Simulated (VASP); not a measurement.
# YbTl (Amm2) in VASP: notebook

Runs on YbTl. Level: PBEsol. Tasks: single point.

Program: VASP 6.6.1. These are calculated values, not measurements. Logs are shortened: lines on timing, memory, paths and dates and some standing lists are left out, and cuts for length are marked.

### 1 The cell of the first run

Symmetry: Amm2, No. 38, orthorhombic system. Conventional cell: a = 3.762 Å, b = 5.320 Å, c = 5.320 Å, α = 90.00°, β = 90.00°, γ = 90.00°. Around Yb (site symmetry mm2) lie 6 Tl at 2.93 to 3.28 Å. Around Tl (site symmetry mm2) lie 6 Yb at 2.93 to 3.28 Å.

The cell comes from a database or a generator and needn't be the stable form of this composition.

### 2 Single point, PBEsol (mode 4 frozen in at -0.158 Å and mode 6 at -0.158 Å (largest displacements))

Contents of INCAR:

```
SYSTEM = YbTl
PREC     = Accurate       ! precision mode
ENCUT    = 520            ! plane-wave cutoff, eV
EDIFF    = 1E-6           ! SCF threshold, eV
ISMEAR   = 0              ! smearing method
SIGMA    = 0.15           ! smearing width, eV
LREAL    = .FALSE.        ! projectors in reciprocal space
LASPH    = .TRUE.         ! aspherical terms in the spheres
NELM     = 100            ! most SCF steps
ALGO     = Normal         ! electronic algorithm
ISIF     = 2              ! what is computed and relaxed
LWAVE    = .FALSE.        ! write WAVECAR
LCHARG   = .FALSE.        ! write CHGCAR
GGA      = PS             ! functional
NBANDS   = 26             ! bands
```

Contents of KPOINTS:

```
Automatic mesh
0
G
  12 12 12
  0 0 0
```

Contents of POSCAR:

```
YbTl
1.0
    3.7616302949      0.0000000000      0.0000000000
    0.0000000000      3.7616302949      0.0000000000
    0.0000000000      0.0000000000      3.7616302949
Yb Tl
1 1
Direct
   -0.0419498961      0.0000000000     -0.0419498961
    0.5355191728      0.5000000000      0.5355191728
```

Potentials or basis: VASP PAW PBE potentials, release 64 (Yb, Tl_d).

Started as:

```bash
> cat potpaw_PBE.64/Yb/POTCAR potpaw_PBE.64/Tl_d/POTCAR > POTCAR
> mpirun -np 1 vasp_std > vasp.out
```

OUTCAR:

```text
SYSTEM = YbTl
   PREC = Accurate
   ENCUT = 520
   EDIFF = 1E-6
   ISMEAR = 0
   LREAL = .FALSE.
   LASPH = .TRUE.
   NELM = 100
   ISIF = 2
   GGA = PS

 ion  position               nearest neighbor table
   1  0.958  0.000  0.958-   2 2.93   2 2.93   2 3.28   2 3.28   2 3.28   2 3.28   2 3.60   2 3.60

   2  0.536  0.500  0.536-   1 2.93   1 2.93   1 3.28   1 3.28   1 3.28   1 3.28   1 3.60   1 3.60

  LATTYP: Found a simple cubic cell.
 ALAT       =     3.7616302949

  Lattice vectors:

 A1 = (   3.7616302949,   0.0000000000,   0.0000000000)
 A2 = (   0.0000000000,   3.7616302949,   0.0000000000)
 A3 = (   0.0000000000,   0.0000000000,   3.7616302949)

Analysis of symmetry for initial positions (statically):
=====================================================================
 Subroutine PRICEL returns:
 Original cell was already a primitive cell.

 Routine SETGRP: Setting up the symmetry group for a
 simple cubic supercell.

 Subroutine GETGRP returns: Found  4 space group operations
 (whereof  4 operations were pure point group operations)
 out of a pool of 48 trial point group operations.

The static configuration has the point symmetry C_2v.

Analysis of symmetry for dynamics (positions and initial velocities):
=====================================================================
 Subroutine PRICEL returns:
 Original cell was already a primitive cell.

 Routine SETGRP: Setting up the symmetry group for a
 simple cubic supercell.

 Subroutine GETGRP returns: Found  4 space group operations
 (whereof  4 operations were pure point group operations)
 out of a pool of 48 trial point group operations.

The dynamic configuration has the point symmetry C_2v.

 Subroutine INISYM returns: Found  4 space group operations
 (whereof  4 operations are pure point group operations),
 and found     1 'primitive' translations

----------------------------------------------------------------------------------------

                                     Primitive cell

  volume of cell :      53.2266

  direct lattice vectors                    reciprocal lattice vectors
     3.761630295  0.000000000  0.000000000     0.265842181  0.000000000  0.000000000
     0.000000000  3.761630295  0.000000000     0.000000000  0.265842181  0.000000000
     0.000000000  0.000000000  3.761630295     0.000000000  0.000000000  0.265842181

  length of vectors
[... 74 lines left out ...]
   ISTART =      0    job   : 0-new  1-cont  2-samecut
   ICHARG =      2    charge: 1-file 2-atom 10-const
   ISPIN  =      1    spin polarized calculation?
   LNONCOLLINEAR =      F non collinear calculations
   LSORBIT =      F    spin-orbit coupling
   LASPH  =      T    aspherical Exc in radial PAW
   ENCUT  =  520.0 eV  38.22 Ry    6.18 a.u.   6.99  6.99  6.99*2*pi/ulx,y,z
   NELM   =    100;   NELMIN=  2; NELMDL= -5     # of ELM steps
   EDIFF  = 0.1E-05   stopping-criterion for ELM
   LREAL  =      F    real-space projection
   EDIFFG = 0.1E-04   stopping-criterion for IOM
   NSW    =      0    number of steps for IOM
   IBRION =     -1    ionic relax: 0-MD 1-quasi-New 2-CG
   NFREE  =      0    steps in history (QN), initial steepest desc. (CG)
   ISIF   =      2    stress and relaxation
   ISYM   =      2    0-nonsym 1-usesym 2-fastsym
   POTIM  = 0.5000    time-step for ionic-motion
   TEBEG  =    0.0;   TEEND  =   0.0 temperature during run
   PSTRESS=    0.0 pullay stress
   NELECT =      37.0000    total number of electrons
   NUPDOWN=      -1.0000    fix difference up-down
   EMIN   =  10.00;   EMAX   =-10.00  energy-range for DOS
   EFERMI =   0.00;   METHOD = LEGACY
   ISMEAR =     0;   SIGMA  =   0.15  broadening in eV -4-tet -1-fermi 0-gaus
   EFERMI_NEDOS =   21; number of points for ismear=-14 and -15
   IALGO  =     38    algorithm
   IMIX   =      4    mixing-type and parameters
     AMIX     =   0.40;   BMIX     =  1.00
     AMIX_MAG =   1.60;   BMIX_MAG =  1.00
  volume/ion in A,a.u.               =      26.61       179.60
  Fermi-wavevector in a.u.,A,eV,Ry     =   1.450216  2.740510 28.614764  2.103126
  Thomas-Fermi vector in A             =   2.567853
   LORBIT       =      0    0 simple, 1 ext, 2 COOP (PROOUT), +10 PAW based schemes
   GGA     = PS    functional components
   LHFCALC =     F    Hartree Fock is set to
   AEXX    =    0.0000 exact exchange contribution
   IVDW    =     0    specifies the selected vdW correction
   LEPSILON=     F    determine dielectric tensor
   LRPA    =     F    only Hartree local field effects (RPA)
 non-spin polarized calculation
 Gauss-broadening in eV      SIGMA  =   0.15
  energy-cutoff  :      520.00
  volume of cell :       53.23
 maximum number of plane-waves:      1472
   NGX = 13   NGY = 13   NGZ = 13

 number of electron      37.0000009 magnetization

 Free energy of the ion-electron system (eV)
  ---------------------------------------------------
  ext. energy  EPLUGINS =         0.00000000
  ---------------------------------------------------
  free energy    TOTEN  =        -7.26812429 eV

  energy without entropy =       -7.24750061  energy(sigma->0) =       -7.25781245

 E-fermi :   4.8771     XC(G=0): -10.8412

 val. band max:        4.8707382853   @ k =  -0.1667   0.1667   0.1667
 cond. band min:       4.8836021911   @ k =  -0.2500   0.5000   0.1667
 fundamental gap:      0.0128639059
 Fermi energy:         4.8771207845

 k-point     1 :       0.0000    0.0000    0.0000
  band No.  band energies     occupation
      1     -46.7697      2.00000
      2     -19.0868      2.00000
      3     -19.0761      2.00000
      4     -19.0368      2.00000
      5      -6.8383      2.00000
      6      -6.8091      2.00000
[... 685 lines left out ...]
     25      12.2005      0.00000
     26      13.4926      0.00000

 [... further k-points ...]
[... 5 lines left out ...]
  --------------------------------------------------------------------------------------
  -------------------------------------------------------------------------------------
  Total       -1.1519604     -0.6984180     -1.1519604      0.0000000      0.0000000      0.8807273
  in kB      -34.6752655    -21.0231455    -34.6752655      0.0000000      0.0000000     26.5108538
  external PRESSURE =     -30.1245588 kB  Pullay stress =       0.0000000 kB

 VOLUME and BASIS-vectors are now :
 -----------------------------------------------------------------------------
  energy-cutoff  :      520.00
  volume of cell :       53.23
      direct lattice vectors                 reciprocal lattice vectors
     3.761630295  0.000000000  0.000000000     0.265842181  0.000000000  0.000000000
     0.000000000  3.761630295  0.000000000     0.000000000  0.265842181  0.000000000
     0.000000000  0.000000000  3.761630295     0.000000000  0.000000000  0.265842181

 POSITION                                       TOTAL-FORCE (eV/Angst)
 -----------------------------------------------------------------------------------
      3.60383      0.00000      3.60383         0.907739      0.000000      0.907739
      2.01443      1.88082      2.01443        -0.907739      0.000000     -0.907739
 -----------------------------------------------------------------------------------
    total drift:                                0.002084      0.000000      0.002079

  FREE ENERGIE OF THE ION-ELECTRON SYSTEM (eV)
  ---------------------------------------------------
  free  energy   TOTEN  =        -7.2681242904 eV

  energy  without entropy=       -7.2475006053  energy(sigma->0) =       -7.25781245
```

stdout:

```text
POSCAR found type information on POSCAR YbTl
 POSCAR found :  2 types and       2 ions
 scaLAPACK will be used
 -----------------------------------------------------------------------------
|                                                                             |
|                                                                             |
|     You enforced a specific xc type in the INCAR file but a different       |
|     I HOPE YOU KNOW WHAT YOU ARE DOING!                                     |
|                                                                             |
 -----------------------------------------------------------------------------

 LDA part: xc-table for (Slater+PW92), standard interpolation
 POSCAR, INCAR and KPOINTS ok, starting setup
 FFT: planning ... GRIDC
 FFT: planning ... GRID_SOFT
 FFT: planning ... GRID
 WAVECAR not read
 entering main loop
```

Run time: 14 min. Hardware: 1 thread of Intel Xeon Platinum 8175M at 2.50GHz (Skylake/Cascade Lake), shared host; peak memory 0.55 GiB.

Results:

| Quantity | Value |
| --- | --- |
| Free energy | -7.2681 eV |
| Pressure | -3.0 GPa |
| Largest force | 1.284 eV/Å |
| Band gap on the k mesh | none (metal or under the smearing width) |

Forces in eV/Å, atoms in the order of the input:
```
Yb   0.908  0.000  0.908
Tl  -0.908  0.000 -0.908
```

Caveat: the PAW data sets were made with another functional, which shifts forces and pressure a little; without U or exact exchange the f levels are misplaced, which can shift volumes. Spin polarisation is off, so any magnetic state and its effect on volume and gap are missing.

### 3 Single point, PBEsol (mode 4 frozen in at -0.210 Å and mode 6 at +0.000 Å (largest displacements))

Contents of INCAR:

```
ALGO = Normal ; EDIFF = 1E-6
ENCUT = 520 ; GGA = PS
ISIF = 2 ; ISMEAR = 0
LASPH = T ; LCHARG = F
LREAL = F ; LWAVE = F
NBANDS = 26 ; NELM = 100
PREC = Accurate ; SIGMA = 0.15
```

Contents of KPOINTS:

```
k-points
0
Gamma
  12 12 12
```

Contents of POSCAR:

```
YbTl
1.0
    3.7616302949      0.0000000000      0.0000000000
    0.0000000000      3.7616302949      0.0000000000
    0.0000000000      0.0000000000      3.7616302949
Yb Tl
1 1
Direct
   -0.0559331948      0.0000000000      0.0000000000
    0.5473588971      0.5000000000      0.5000000000
```

Potentials or basis: VASP PAW PBE potentials, release 64 (Yb, Tl_d).

Started as:

```bash
> cat potpaw_PBE.64/Yb/POTCAR potpaw_PBE.64/Tl_d/POTCAR > POTCAR
> mpirun -np 1 vasp_std > vasp.out
```

Wall time 9.2 min (1 thread of Intel Xeon Platinum 8175M at 2.50GHz (Skylake/Cascade Lake), shared host); peak memory 0.41 GiB.

It converged, with:

* Free energy: -7.3163 eV
* Pressure: 1.2 GPa
* Largest force: 0.987 eV/Å
* Band gap on the k mesh: none (metal or under the smearing width)

Forces on the atoms (eV/Å):
```
Yb   0.987  0.000  0.000
Tl  -0.987  0.000  0.000
```

Stress tensor (GPa, compression positive):
```
-0.16  0.00  0.00
 0.00  1.83  0.00
 0.00  0.00  1.83
```

Levels at points of the mesh, in eV from the Fermi level:
```tsv
k point	band 16	band 17	band 18	band 19	band 20	band 21	band 22	band 23
(0.00, 0.00, 0.00)	-0.39	-0.38	0.49	0.99	3.33	3.33	4.30	4.97
(0.50, 0.00, 0.00)	-0.37	-0.32	-0.32	1.23	1.63	1.63	5.18	6.35
(0.00, 0.50, 0.00)	-0.37	-0.33	-0.32	1.29	1.47	1.92	5.34	6.11
(0.50, 0.50, 0.00)	-0.34	-0.32	-0.31	-0.26	0.59	3.34	3.90	5.61
(0.00, 0.50, 0.50)	-0.33	-0.31	-0.29	-0.29	0.34	3.63	3.63	4.84
(0.50, 0.50, 0.50)	-0.38	-0.35	-0.35	-0.34	-0.23	4.25	4.25	4.47
```

Caveat: the PAW data sets were made with another functional, which shifts forces and pressure a little; without U or exact exchange the f levels are misplaced, which can shift volumes. Spin polarisation is off, so any magnetic state and its effect on volume and gap are missing.
